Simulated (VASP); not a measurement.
# Cd5Au3 (I4/mmm) in VASP: relaxation of cell and atoms with PBEsol+D4

Aim: the relaxation of cell and atoms of Cd5Au3 with PBEsol+D4.

All numbers are computed with VASP 6.6.1; they aren't measurements. Logs are shortened: lines on timing, memory, paths and dates and some standing lists are left out, and cuts for length are marked.

## Step 1: The cell of the first run

The structure is tetragonal, space group I4/mmm (No. 139). The conventional cell has a = 6.065 Å, b = 6.065 Å, c = 8.578 Å, α = 90.00°, β = 90.00°, γ = 90.00°. Cd (site symmetry 4/mmm) has 8 Cd at 3.03 Å and 4 Au at 3.03 Å within 4.0 Å. Within 4.0 Å of Cd (site symmetry 2/m) lie 6 Cd at 3.03 Å and 6 Au at 3.03 Å. Au (site symmetry mmm) has 10 Cd at 3.03 Å and 2 Au at 3.03 Å within 4.0 Å. Au (site symmetry 4/mmm) has 8 Cd at 3.03 Å and 4 Au at 3.03 Å within 4.0 Å.

## Step 2: Relaxation of cell and atoms, PBEsol+D4

The input, INCAR:

```
SYSTEM = Cd5Au3
ALGO = Normal
EDIFF = 1E-7
EDIFFG = -0.02
ENCUT = 630
GGA = PS
GGA_COMPAT = .FALSE.
IBRION = 2
ISIF = 3
ISMEAR = -1
IVDW = 13
LASPH = .TRUE.
LCHARG = .FALSE.
LREAL = .FALSE.
LWAVE = .FALSE.
NELM = 120
NELMIN = 4
NSW = 60
PREC = Accurate
SIGMA = 0.05
```

The input, KPOINTS:

```
k-points
0
G
  5 5 5
  0 0 0
```

The input, POSCAR:

```
Cd5Au3
1.0
    0.0000000000      4.2887500000      4.2887500000
    4.2887500000      0.0000000000      4.2887500000
    4.2887500000      4.2887500000      0.0000000000
Cd Au
5 3
Direct
    0.0000000000      0.0000000000      0.0000000000
    0.0000000000      0.0000000000      0.5000000000
    0.0000000000      0.5000000000      0.5000000000
    0.5000000000      0.0000000000      0.0000000000
    0.5000000000      0.5000000000      0.0000000000
    0.0000000000      0.5000000000      0.0000000000
    0.5000000000      0.0000000000      0.5000000000
    0.5000000000      0.5000000000      0.5000000000
```

Potentials or basis: VASP PAW PBE potentials, release 64 (Cd_sv_GW, Au_sv_GW).

Command:

```console
cat potpaw_PBE.64/Cd_sv_GW/POTCAR potpaw_PBE.64/Au_sv_GW/POTCAR > POTCAR
mpirun -np 1 vasp_std > vasp.out
```

OUTCAR:

```text
SYSTEM = Cd5Au3
   EDIFF = 1E-7
   EDIFFG = -0.02
   ENCUT = 630
   GGA = PS
   IBRION = 2
   ISIF = 3
   ISMEAR = -1
   IVDW = 13
   LASPH = .TRUE.
   LREAL = .FALSE.
   NELM = 120
   NELMIN = 4
   NSW = 60
   PREC = Accurate

 ion  position               nearest neighbor table
   1  0.000  0.000  0.000-
   2  0.000  0.000  0.500-
   3  0.000  0.500  0.500-
   4  0.500  0.000  0.000-
   5  0.500  0.500  0.000-
   6  0.000  0.500  0.000-   8 3.03   8 3.03
   7  0.500  0.000  0.500-   8 3.03   8 3.03
   8  0.500  0.500  0.500-   7 3.03   6 3.03   7 3.03   6 3.03

  LATTYP: Found a face centered cubic cell.
 ALAT       =     8.5775000000

  Lattice vectors:

 A1 = (   0.0000000000,   4.2887500000,   4.2887500000)
 A2 = (   4.2887500000,   0.0000000000,   4.2887500000)
 A3 = (   4.2887500000,   4.2887500000,   0.0000000000)

Analysis of symmetry for initial positions (statically):
=====================================================================
 Subroutine PRICEL returns:
 Original cell was already a primitive cell.

 Routine SETGRP: Setting up the symmetry group for a
 face centered cubic supercell.

 Subroutine GETGRP returns: Found 16 space group operations
 (whereof 16 operations were pure point group operations)
 out of a pool of 48 trial point group operations.

The static configuration has the point symmetry D_4h.

Analysis of symmetry for dynamics (positions and initial velocities):
=====================================================================
 Subroutine PRICEL returns:
 Original cell was already a primitive cell.

 Routine SETGRP: Setting up the symmetry group for a
 face centered cubic supercell.

 Subroutine GETGRP returns: Found 16 space group operations
 (whereof 16 operations were pure point group operations)
 out of a pool of 48 trial point group operations.

The dynamic configuration has the point symmetry D_4h.

 Subroutine INISYM returns: Found 16 space group operations
 (whereof 16 operations are pure point group operations),
 and found     1 'primitive' translations

----------------------------------------------------------------------------------------

                                     Primitive cell

  volume of cell :     157.7692

  direct lattice vectors                    reciprocal lattice vectors
     0.000000000  4.288750000  4.288750000    -0.116584086  0.116584086  0.116584086
     4.288750000  0.000000000  4.288750000     0.116584086 -0.116584086  0.116584086
     4.288750000  4.288750000  0.000000000     0.116584086  0.116584086 -0.116584086

  length of vectors
     6.065208416  6.065208416  6.065208416     0.201929561  0.201929561  0.201929561

  position of ions in fractional coordinates (direct lattice)
     0.000000000  0.000000000  0.000000000
     0.000000000  0.000000000  0.500000000
     0.000000000  0.500000000  0.500000000
     0.500000000  0.000000000  0.000000000
     0.500000000  0.500000000  0.000000000
     0.000000000  0.500000000  0.000000000
     0.500000000  0.000000000  0.500000000
     0.500000000  0.500000000  0.500000000

  ion indices of the primitive-cell ions
   primitive index   ion index
                 1           1
                 2           2
                 3           3
                 4           4
                 5           5
                 6           6
                 7           7
                 8           8

----------------------------------------------------------------------------------------

 KPOINTS: k-points

Automatic generation of k-mesh.
 Grid dimensions read from file:
 generate k-points for:    5    5    5

 Generating k-lattice:

  Cartesian coordinates                     Fractional coordinates (reciprocal lattice)
    -0.023316817  0.023316817  0.023316817     0.200000000  0.000000000  0.000000000
     0.023316817 -0.023316817  0.023316817     0.000000000  0.200000000  0.000000000
     0.023316817  0.023316817 -0.023316817     0.000000000  0.000000000  0.200000000

  Length of vectors
     0.040385912  0.040385912  0.040385912

  Shift w.r.t. Gamma in fractional coordinates (k-lattice)
     0.000000000  0.000000000  0.000000000

 Subroutine IBZKPT returns following result:
 ===========================================

 Found     18 irreducible k-points:

 Following reciprocal coordinates:
            Coordinates               Weight
  0.000000  0.000000  0.000000      1.000000
  0.200000  0.000000  0.000000      8.000000
  0.400000  0.000000  0.000000      8.000000
  0.200000  0.200000  0.000000      4.000000
  0.200000  0.000000  0.200000      2.000000
  0.400000  0.200000  0.000000     16.000000
[... 10 lines left out ...]
  0.200000 -0.400000  0.400000      8.000000
  0.400000  0.200000 -0.400000      8.000000
   k-points           NKPTS =     18   k-points in BZ     NKDIM =     18   number of bands    NBANDS=     94
   number of dos      NEDOS =    301   number of ions     NIONS =      8
   total plane-waves  NPLWV = 125000
   dimension x,y,z NGX =    50 NGY =   50 NGZ =   50
   dimension x,y,z NGXF=   100 NGYF=  100 NGZF=  100
   ions per type =               5   3
   NGX,Y,Z   is equivalent  to a cutoff of  13.70, 13.70, 13.70 a.u.
   NGXF,Y,Z  is equivalent  to a cutoff of  27.41, 27.41, 27.41 a.u.
 SYSTEM =  Cd5Au3
   PREC   = accura    normal or accurate (medium, high low for compatibility)
   ISTART =      0    job   : 0-new  1-cont  2-samecut
   ICHARG =      2    charge: 1-file 2-atom 10-const
   ISPIN  =      1    spin polarized calculation?
   LNONCOLLINEAR =      F non collinear calculations
   LSORBIT =      F    spin-orbit coupling
   LASPH  =      T    aspherical Exc in radial PAW
   ENCUT  =  630.0 eV  46.30 Ry    6.80 a.u.  12.41 12.41 12.41*2*pi/ulx,y,z
   NELM   =    120;   NELMIN=  4; NELMDL= -5     # of ELM steps
   EDIFF  = 0.1E-06   stopping-criterion for ELM
   LREAL  =      F    real-space projection
   EDIFFG = -.2E-01   stopping-criterion for IOM
   NSW    =     60    number of steps for IOM
   IBRION =      2    ionic relax: 0-MD 1-quasi-New 2-CG
   NFREE  =      1    steps in history (QN), initial steepest desc. (CG)
   ISIF   =      3    stress and relaxation
   ISYM   =      2    0-nonsym 1-usesym 2-fastsym
   POTIM  = 0.5000    time-step for ionic-motion
   TEBEG  =    0.0;   TEEND  =   0.0 temperature during run
   PSTRESS=    0.0 pullay stress
   NELECT =     157.0000    total number of electrons
   NUPDOWN=      -1.0000    fix difference up-down
   EMIN   =  10.00;   EMAX   =-10.00  energy-range for DOS
   EFERMI =   0.00;   METHOD = LEGACY
   ISMEAR =    -1;   SIGMA  =   0.05  broadening in eV -4-tet -1-fermi 0-gaus
   EFERMI_NEDOS =   21; number of points for ismear=-14 and -15
   IALGO  =     38    algorithm
   IMIX   =      4    mixing-type and parameters
     AMIX     =   0.40;   BMIX     =  1.00
     AMIX_MAG =   1.60;   BMIX_MAG =  1.00
  volume/ion in A,a.u.               =      19.72       133.08
  Fermi-wavevector in a.u.,A,eV,Ry     =   1.634434  3.088632 36.346245  2.671374
  Thomas-Fermi vector in A             =   2.726073
   LORBIT       =      0    0 simple, 1 ext, 2 COOP (PROOUT), +10 PAW based schemes
   GGA     = PS    functional components
   LHFCALC =     F    Hartree Fock is set to
   AEXX    =    0.0000 exact exchange contribution
   IVDW    =    13    specifies the selected vdW correction
   LEPSILON=     F    determine dielectric tensor
   LRPA    =     F    only Hartree local field effects (RPA)
 conjugate gradient relaxation of ions
 non-spin polarized calculation
  energy-cutoff  :      630.00
  volume of cell :      157.77
 maximum number of plane-waves:      5769
 NGX is ok and might be reduce to    50
   NGX = 25   NGY = 25   NGZ = 25

--------------------------------------- Ionic step        1  -------------------------------------------

 number of electron     157.0000016 magnetization

 Free energy of the ion-electron system (eV)
  ---------------------------------------------------
  ext. energy  EPLUGINS =         0.00000000
  ---------------------------------------------------
  free energy    TOTEN  =       -17.17376923 eV

  energy without entropy =      -17.15901274  energy(sigma->0) =      -17.16639099

------------------------ aborting loop because EDIFF is reached ----------------------------------------

  DFT-D4 for vdW energy calculation

  Edisp (eV):   -2.35305

  FORCE on cell =-STRESS in cart. coord.  units (eV):
  Direction    XX          YY          ZZ          XY          YZ          ZX
  --------------------------------------------------------------------------------------
  -------------------------------------------------------------------------------------
  Total      -7.32601    -8.52613    -7.32601     0.00000    -0.00000     0.00000
  in kB     -74.39711   -86.58451   -74.39711     0.00000    -0.00000     0.00000
  external pressure =      -78.46 kB  Pullay stress =        0.00 kB
[... 115 lines left out ...]
  FREE ENERGIE OF THE ION-ELECTRON SYSTEM (eV)
  ---------------------------------------------------
  free  energy   TOTEN  =       -19.8707687277 eV

  energy  without entropy=      -19.8560065677  energy(sigma->0) =      -19.86338765

[... ionic steps 4 to 9 ...]

--------------------------------------- Ionic step       10  -------------------------------------------

 number of electron     156.9999988 magnetization

------------------------ aborting loop because EDIFF is reached ----------------------------------------

  DFT-D4 for vdW energy calculation

  Edisp (eV):   -2.55416
[... 81 lines left out ...]
  energy  without entropy=      -19.8659094189  energy(sigma->0) =      -19.87310913

--------------------------------------- Ionic step       12  -------------------------------------------

 number of electron     156.9999990 magnetization

 Free energy of the ion-electron system (eV)
  ---------------------------------------------------
  ext. energy  EPLUGINS =         0.00000000
  ---------------------------------------------------
  free energy    TOTEN  =       -17.33041722 eV

  energy without entropy =      -17.31592337  energy(sigma->0) =      -17.32317030

 E-fermi :   8.2486     XC(G=0): -12.7352

 val. band max:        8.1322766282   @ k =   0.2000   0.0000  -0.4000
 cond. band min:       8.2493223498   @ k =  -0.4000   0.2000   0.0000
 fundamental gap:      0.1170457216
 Fermi energy:         8.2485758694

 k-point     1 :       0.0000    0.0000    0.0000
  band No.  band energies     occupation
      1     -98.0773      2.00000
      2     -98.0773      2.00000
      3     -97.9290      2.00000
      4     -94.9090      2.00000
      5     -94.7824      2.00000
      6     -94.7803      2.00000
[... 1663 lines left out ...]
     89      15.4252      0.00000
     90      15.6439      0.00000
 [bands above 90 left out]

------------------------ aborting loop because EDIFF is reached ----------------------------------------

  DFT-D4 for vdW energy calculation

  Edisp (eV):   -2.55027

  FORCE on cell =-STRESS in cart. coord.  units (eV):
  Direction    XX          YY          ZZ          XY          YZ          ZX
  --------------------------------------------------------------------------------------
  -------------------------------------------------------------------------------------
  Total       0.01332    -0.00960     0.01332     0.00000     0.00000     0.00000
  in kB       0.14718    -0.10605     0.14718     0.00000     0.00000     0.00000
  external pressure =        0.06 kB  Pullay stress =        0.00 kB
[... 23 lines left out ...]
  FREE ENERGIE OF THE ION-ELECTRON SYSTEM (eV)
  ---------------------------------------------------
  free  energy   TOTEN  =       -19.8806892710 eV

  energy  without entropy=      -19.8661954278  energy(sigma->0) =      -19.87344235

 reached required accuracy - stopping structural energy minimisation
```

Wall time 58 min (1 thread of Intel Xeon 6975P-C (Granite Rapids), shared host); peak memory 0.61 GiB.

What came out:

```yaml
Free_energy: -19.8807 eV
Relaxed_volume: 18.13 Å³/atom
Relaxed_cell: a = 5.872 Å, b = 5.952 Å, c = 5.872 Å, α = 59.55°, β = 60.91°, γ = 59.55°
Space_group_after_relaxing_to_0.1_Å: I4/mmm (No. 139)
Energy_gained_by_relaxing: 44.2 meV/atom
Ionic_steps: 12
Pressure_after_relaxing: 0.0 GPa
Band_gap_on_the_k_mesh: zero (an odd number of electrons rules out a gap without spin polarisation)
Dispersion_energy_per_atom: -0.319 eV
```

Step by step:
| step | energy change (eV) | largest force (eV/Å) | pressure (GPa) | volume (Å³) |
| --- | --- | --- | --- | --- |
| 1 | 0.0000 | 0.0000 | -7.85 | 157.77 |
| 2 | -0.1506 | 0.0000 | 8.01 | 136.73 |
| 3 | -0.3440 | 0.0000 | -0.03 | 145.06 |
| 4 | -0.3439 | 0.0000 | 0.17 | 144.82 |
| 5 | -0.3478 | 0.0000 | 0.16 | 144.82 |
| 6 | -0.3536 | 0.0000 | 0.17 | 144.81 |
| 7 | -0.3537 | 0.0000 | 0.19 | 144.81 |
| 8 | -0.3537 | 0.0000 | 0.18 | 144.81 |
| 9 | -0.3537 | 0.0000 | 0.17 | 144.81 |
| 10 | -0.3537 | 0.0000 | 0.18 | 144.81 |
| 11 | -0.3535 | 0.0000 | -0.32 | 145.43 |
| 12 | -0.3539 | 0.0000 | 0.01 | 145.04 |

Final structure:
```
Cd Au
1.0
     0.00000    4.09421    4.20873
     4.20873    0.00000    4.20873
     4.20873    4.09421    0.00000
Cd Au
5 3
Direct
  0.00000 0.00000 0.00000
  0.00000 0.00000 0.50000
  0.00000 0.50000 0.50000
  0.50000 0.00000 0.00000
  0.50000 0.50000 0.00000
  0.00000 0.50000 0.00000
  0.50000 0.00000 0.50000
  0.50000 0.50000 0.50000
```

Caveat: the PAW data sets were made with another functional, which shifts forces and pressure a little; spin-orbit coupling is left out, which moves the levels of the heavy elements.

The gap in the log of VASP goes by the Fermi energy; the results here count the filled bands.